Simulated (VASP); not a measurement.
# BeSnSb2 (Pmn2_1) in VASP: single point with PBE

Aim: the single point of BeSnSb2 with PBE.

All numbers are computed with VASP 6.6.1; they aren't measurements. Logs are shortened: lines on timing, memory, paths and dates and some standing lists are left out, and cuts for length are marked.

### 1 The cell of the first run

Symmetry: Pmn2_1, No. 31, orthorhombic system. Conventional cell: a = 4.300 Å, b = 7.538 Å, c = 7.068 Å, α = 90.00°, β = 90.00°, γ = 90.00°. Be (site symmetry m) has 4 Sb at 2.48 to 2.50 Å within 3.3 Å. Sb (site symmetry m) has 3 Be at 2.48 to 2.50 Å and 1 Sn at 2.84 Å within 3.3 Å. Within 3.3 Å of Sb (site symmetry m) lie 1 Be at 2.49 Å and 3 Sn at 2.86 to 2.89 Å. Within 3.7 Å of Sn (site symmetry m) lie 4 Sb at 2.84 to 2.89 Å.

### 2 Single point, PBE

Contents of INCAR:

```
  ALGO = Normal
  EDIFF = 1E-6
  ENCUT = 520
  GGA = PE
  ISIF = 2
  ISMEAR = -1
  LASPH = True
  LCHARG = False
  LREAL = False
  LWAVE = False
  NBANDS = 36
  NELM = 80
  PREC = Accurate
  SIGMA = 0.02
```

Contents of KPOINTS:

```
k-points
0
Gamma
  6 4 4
```

Contents of POSCAR:

```
BeSnSb2
1.0
    4.2995811680      0.0000000000      0.0000000000
    0.0000000000      7.5377294238      0.0000000000
    0.0000000000      0.0000000000      7.0678565257
Be Sb Sn
2 4 2
Direct
    0.0000000000      0.0591505736     -0.0062220143
    0.5000000000      0.9408494264      0.4937779857
    0.0000000000      0.0355856363      0.6441934954
    0.5000000000      0.9644143637      0.1441934954
    0.5000000000      0.6266837364      0.6019982134
    0.0000000000      0.3733162636      0.1019982134
    0.5000000000      0.6086042406      0.0100303055
    0.0000000000      0.3913957594      0.5100303055
```

Potentials or basis: VASP PAW PBE potentials, release 64 (Be, Sb, Sn_d).

Started as:

```sh
cat potpaw_PBE.64/Be/POTCAR potpaw_PBE.64/Sb/POTCAR potpaw_PBE.64/Sn_d/POTCAR > POTCAR
mpirun -np 1 vasp_std > vasp.out
```

OUTCAR:

```text
EDIFF = 1E-6
   ENCUT = 520
   GGA = PE
   ISIF = 2
   ISMEAR = -1
   LASPH = True
   LREAL = False
   NELM = 80
   PREC = Accurate

 ion  position               nearest neighbor table
   1  0.000  0.059  0.994-   3 2.48   6 2.49   4 2.50   4 2.50
   2  0.500  0.941  0.494-   4 2.48   5 2.49   3 2.50   3 2.50
   3  0.000  0.036  0.644-   1 2.48   2 2.50   2 2.50   8 2.84   5 3.77   5 3.77
   4  0.500  0.964  0.144-   2 2.48   1 2.50   1 2.50   7 2.84   6 3.77   6 3.77
   5  0.500  0.627  0.602-   2 2.49   8 2.86   8 2.86   7 2.89   3 3.77   3 3.77
   6  0.000  0.373  0.102-   1 2.49   7 2.86   7 2.86   8 2.89   4 3.77   4 3.77
   7  0.500  0.609  0.010-   4 2.84   6 2.86   6 2.86   5 2.89
   8  0.000  0.391  0.510-   3 2.84   5 2.86   5 2.86   6 2.89

  LATTYP: Found a simple orthorhombic cell.
 ALAT       =     4.2995811680
 B/A-ratio  =     1.6438476795
 C/A-ratio  =     1.7531310910

  Lattice vectors:

 A1 = (  -4.2995811680,   0.0000000000,   0.0000000000)
 A2 = (   0.0000000000,   0.0000000000,   7.0678565257)
 A3 = (   0.0000000000,   7.5377294238,   0.0000000000)

Analysis of symmetry for initial positions (statically):
=====================================================================
 Subroutine PRICEL returns:
 Original cell was already a primitive cell.

 Routine SETGRP: Setting up the symmetry group for a
 simple orthorhombic supercell.

 Subroutine GETGRP returns: Found  4 space group operations
 (whereof  2 operations were pure point group operations)
 out of a pool of  8 trial point group operations.

The static configuration has the point symmetry C_1h.
 The point group associated with its full space group is C_2v.

Analysis of symmetry for dynamics (positions and initial velocities):
=====================================================================
 Subroutine PRICEL returns:
 Original cell was already a primitive cell.

 Routine SETGRP: Setting up the symmetry group for a
 simple orthorhombic supercell.

 Subroutine GETGRP returns: Found  4 space group operations
 (whereof  2 operations were pure point group operations)
 out of a pool of  8 trial point group operations.

The dynamic configuration has the point symmetry C_1h.
 The point group associated with its full space group is C_2v.

 Subroutine INISYM returns: Found  4 space group operations
 (whereof  2 operations are pure point group operations),
 and found     1 'primitive' translations

----------------------------------------------------------------------------------------

                                     Primitive cell

  volume of cell :     229.0627

  direct lattice vectors                    reciprocal lattice vectors
     4.299581168  0.000000000  0.000000000     0.232580794  0.000000000  0.000000000
     0.000000000  7.537729424  0.000000000     0.000000000  0.132665945  0.000000000
     0.000000000  0.000000000  7.067856526     0.000000000  0.000000000  0.141485611

  length of vectors
     4.299581168  7.537729424  7.067856526     0.232580794  0.132665945  0.141485611

  position of ions in fractional coordinates (direct lattice)
     0.000000000  0.059150574  0.993777986
     0.500000000  0.940849426  0.493777986
     0.000000000  0.035585636  0.644193495
     0.500000000  0.964414364  0.144193495
     0.500000000  0.626683736  0.601998213
     0.000000000  0.373316264  0.101998213
     0.500000000  0.608604241  0.010030306
     0.000000000  0.391395759  0.510030306

  ion indices of the primitive-cell ions
   primitive index   ion index
                 1           1
                 2           2
                 3           3
                 4           4
                 5           5
                 6           6
                 7           7
                 8           8

----------------------------------------------------------------------------------------

 KPOINTS: k-points

Automatic generation of k-mesh.
 Grid dimensions read from file:
 generate k-points for:    6    4    4

 Generating k-lattice:

  Cartesian coordinates                     Fractional coordinates (reciprocal lattice)
     0.038763466  0.000000000  0.000000000     0.166666667  0.000000000  0.000000000
     0.000000000  0.033166486  0.000000000     0.000000000  0.250000000  0.000000000
     0.000000000  0.000000000  0.035371403     0.000000000  0.000000000  0.250000000

  Length of vectors
     0.038763466  0.033166486  0.035371403

  Shift w.r.t. Gamma in fractional coordinates (k-lattice)
     0.000000000  0.000000000  0.000000000

 Subroutine IBZKPT returns following result:
 ===========================================

 Found     36 irreducible k-points:

 Following reciprocal coordinates:
            Coordinates               Weight
  0.000000  0.000000  0.000000      1.000000
  0.166667  0.000000  0.000000      2.000000
  0.333333  0.000000  0.000000      2.000000
  0.500000  0.000000  0.000000      1.000000
  0.000000  0.250000  0.000000      2.000000
  0.166667  0.250000  0.000000      4.000000
[... 16 lines left out ...]
  0.333333  0.500000  0.250000      4.000000
  0.500000  0.500000  0.250000      2.000000
 [... further k-points ...]
   k-points           NKPTS =     36   k-points in BZ     NKDIM =     36   number of bands    NBANDS=     36
   number of dos      NEDOS =    301   number of ions     NIONS =      8
   total plane-waves  NPLWV =  96768
   dimension x,y,z NGX =    32 NGY =   56 NGZ =   54
   dimension x,y,z NGXF=    64 NGYF=  112 NGZF=  108
   ions per type =               2   4   2
   NGX,Y,Z   is equivalent  to a cutoff of  12.37, 12.35, 12.70 a.u.
   NGXF,Y,Z  is equivalent  to a cutoff of  24.75, 24.70, 25.40 a.u.
 SYSTEM =  unknown system
   PREC   = accura    normal or accurate (medium, high low for compatibility)
   ISTART =      0    job   : 0-new  1-cont  2-samecut
   ICHARG =      2    charge: 1-file 2-atom 10-const
   ISPIN  =      1    spin polarized calculation?
   LNONCOLLINEAR =      F non collinear calculations
   LSORBIT =      F    spin-orbit coupling
   LASPH  =      T    aspherical Exc in radial PAW
   ENCUT  =  520.0 eV  38.22 Ry    6.18 a.u.   7.99 14.02 13.14*2*pi/ulx,y,z
   NELM   =     80;   NELMIN=  2; NELMDL= -5     # of ELM steps
   EDIFF  = 0.1E-05   stopping-criterion for ELM
   LREAL  =      F    real-space projection
   EDIFFG = 0.1E-04   stopping-criterion for IOM
   NSW    =      0    number of steps for IOM
   IBRION =     -1    ionic relax: 0-MD 1-quasi-New 2-CG
   NFREE  =      0    steps in history (QN), initial steepest desc. (CG)
   ISIF   =      2    stress and relaxation
   ISYM   =      2    0-nonsym 1-usesym 2-fastsym
   POTIM  = 0.5000    time-step for ionic-motion
   TEBEG  =    0.0;   TEEND  =   0.0 temperature during run
   PSTRESS=    0.0 pullay stress
   NELECT =      52.0000    total number of electrons
   NUPDOWN=      -1.0000    fix difference up-down
   EMIN   =  10.00;   EMAX   =-10.00  energy-range for DOS
   EFERMI =   0.00;   METHOD = LEGACY
   ISMEAR =    -1;   SIGMA  =   0.02  broadening in eV -4-tet -1-fermi 0-gaus
   EFERMI_NEDOS =   21; number of points for ismear=-14 and -15
   IALGO  =     38    algorithm
   IMIX   =      4    mixing-type and parameters
     AMIX     =   0.40;   BMIX     =  1.00
     AMIX_MAG =   1.60;   BMIX_MAG =  1.00
  volume/ion in A,a.u.               =      28.63       193.22
  Fermi-wavevector in a.u.,A,eV,Ry     =   0.998676  1.887223 13.569813  0.997353
  Thomas-Fermi vector in A             =   2.130915
   LORBIT       =      0    0 simple, 1 ext, 2 COOP (PROOUT), +10 PAW based schemes
   GGA     = PE    functional components
   LHFCALC =     F    Hartree Fock is set to
   AEXX    =    0.0000 exact exchange contribution
   IVDW    =     0    specifies the selected vdW correction
   LEPSILON=     F    determine dielectric tensor
   LRPA    =     F    only Hartree local field effects (RPA)
 non-spin polarized calculation
  energy-cutoff  :      520.00
  volume of cell :      229.06
 maximum number of plane-waves:      6196
 NGX is ok and might be reduce to    32
   NGX = 15   NGY = 29   NGZ = 27

 number of electron      52.0000014 magnetization

 Free energy of the ion-electron system (eV)
  ---------------------------------------------------
  ext. energy  EPLUGINS =         0.00000000
  ---------------------------------------------------
  free energy    TOTEN  =       -31.12177936 eV

  energy without entropy =      -31.11964385  energy(sigma->0) =      -31.12071161

 E-fermi :   5.2933     XC(G=0):  -8.8934

 val. band max:        5.2663665918   @ k =   0.5000   0.5000   0.5000
 cond. band min:       5.2973142275   @ k =   0.5000   0.5000   0.0000
 fundamental gap:      0.0309476357
 Fermi energy:         5.2932844141

 k-point     1 :       0.0000    0.0000    0.0000
  band No.  band energies     occupation
      1     -16.3829      2.00000
      2     -16.3757      2.00000
      3     -16.3696      2.00000
      4     -16.3644      2.00000
      5     -16.3438      2.00000
      6     -16.3431      2.00000
[... 28 lines left out ...]
     35       9.1347      0.00000
     36       9.3677      0.00000

 k-point     2 :       0.1667    0.0000    0.0000
  band No.  band energies     occupation
      1     -16.3811      2.00000
      2     -16.3732      2.00000
      3     -16.3715      2.00000
      4     -16.3656      2.00000
      5     -16.3430      2.00000
      6     -16.3423      2.00000
[... 28 lines left out ...]
     35       9.5265      0.00000
     36      10.1527      0.00000
[... 817 lines left out ...]
     35       9.5129      0.00000
     36      10.0875      0.00000

 k-point    24 :       0.5000    0.5000    0.2500
  band No.  band energies     occupation
      1     -16.3792      2.00000
      2     -16.3792      2.00000
      3     -16.3655      2.00000
      4     -16.3655      2.00000
      5     -16.3400      2.00000
      6     -16.3400      2.00000
[... 28 lines left out ...]
     35       9.6559      0.00000
     36       9.6559      0.00000

 [... further k-points ...]

------------------------ aborting loop because EDIFF is reached ----------------------------------------

  FORCE on cell =-STRESS in cart. coord.  units (eV):
  Direction    XX          YY          ZZ          XY          YZ          ZX
  --------------------------------------------------------------------------------------
  -------------------------------------------------------------------------------------
  Total        0.1017885      0.1272920      0.1545645      0.0000000      0.0000000      0.0000000
  in kB        0.7119589      0.8903426      1.0811004      0.0000000      0.0000000      0.0000000
  external PRESSURE =       0.8944673 kB  Pullay stress =       0.0000000 kB

 VOLUME and BASIS-vectors are now :
 -----------------------------------------------------------------------------
  energy-cutoff  :      520.00
  volume of cell :      229.06
      direct lattice vectors                 reciprocal lattice vectors
     4.299581168  0.000000000  0.000000000     0.232580794  0.000000000  0.000000000
     0.000000000  7.537729424  0.000000000     0.000000000  0.132665945  0.000000000
     0.000000000  0.000000000  7.067856526     0.000000000  0.000000000  0.141485611

 POSITION                                       TOTAL-FORCE (eV/Angst)
 -----------------------------------------------------------------------------------
      0.00000      0.44586      7.02388         0.000000      0.004028      0.000202
      2.14979      7.09187      3.48995         0.000000     -0.004028      0.000202
      0.00000      0.26823      4.55307         0.000000     -0.007981      0.001060
      2.14979      7.26949      1.01914         0.000000      0.007981      0.001060
      2.14979      4.72377      4.25484         0.000000      0.004250     -0.002150
      0.00000      2.81396      0.72091         0.000000     -0.004250     -0.002150
      2.14979      4.58749      0.07089         0.000000     -0.007659      0.000887
      0.00000      2.95024      3.60482         0.000000      0.007659      0.000887
 -----------------------------------------------------------------------------------
    total drift:                                0.000000      0.000000     -0.002605

  FREE ENERGIE OF THE ION-ELECTRON SYSTEM (eV)
  ---------------------------------------------------
  free  energy   TOTEN  =       -31.1217793588 eV

  energy  without entropy=      -31.1196438517  energy(sigma->0) =      -31.12071161
```

Run time: 2.5 min. Hardware: 1 thread of Intel Xeon 6975P-C (Granite Rapids), shared host; peak memory 0.47 GiB.

What came out:

| Item | Value |
| --- | --- |
| Free energy | -31.1218 eV |
| Pressure | 0.1 GPa |
| Largest force | 0.008 eV/Å |
| Band gap on the k mesh | zero (bands 26 and 27 overlap by 0.20 eV) |

Forces on the atoms (eV/Å):
```
Be   0.000  0.004  0.000
Be   0.000 -0.004  0.000
Sb   0.000 -0.008  0.001
Sb   0.000  0.008  0.001
Sb   0.000  0.004 -0.002
Sb   0.000 -0.004 -0.002
Sn   0.000 -0.008  0.001
Sn   0.000  0.008  0.001
```

Levels at points of the mesh, in eV from the Fermi level:
```
           k point  band 22  band 23  band 24  band 25  band 26  band 27  band 28  band 29  band 30  band 31
(0.00, 0.00, 0.00)    -1.10    -0.90    -0.35     0.11     0.17     0.43     0.56     2.08     2.09     2.44
(0.50, 0.00, 0.00)    -3.18    -2.22    -2.22    -1.85    -1.85     1.95     1.95     2.49     2.49     3.37
(0.00, 0.50, 0.00)    -1.76    -1.36    -0.61    -0.28    -0.22     1.20     1.72     2.24     2.45     2.83
(0.50, 0.50, 0.00)    -2.40    -2.01    -2.01    -0.97    -0.97     0.00     0.00     1.78     1.78     3.33
(0.00, 0.00, 0.50)    -1.89    -0.61    -0.61    -0.36    -0.36     0.12     0.12     1.53     1.53     2.70
(0.50, 0.00, 0.50)    -2.94    -1.67    -1.67    -1.42    -1.42     1.17     1.17     3.04     3.04     3.07
(0.00, 0.50, 0.50)    -1.82    -1.51    -1.51    -1.04    -1.04     1.48     1.48     1.87     1.87     3.07
(0.50, 0.50, 0.50)    -2.01    -1.72    -1.72    -1.37    -1.37    -0.03    -0.03     1.37     1.37     1.92
```

Caveat: spin-orbit coupling is left out, which moves the levels of the heavy elements.
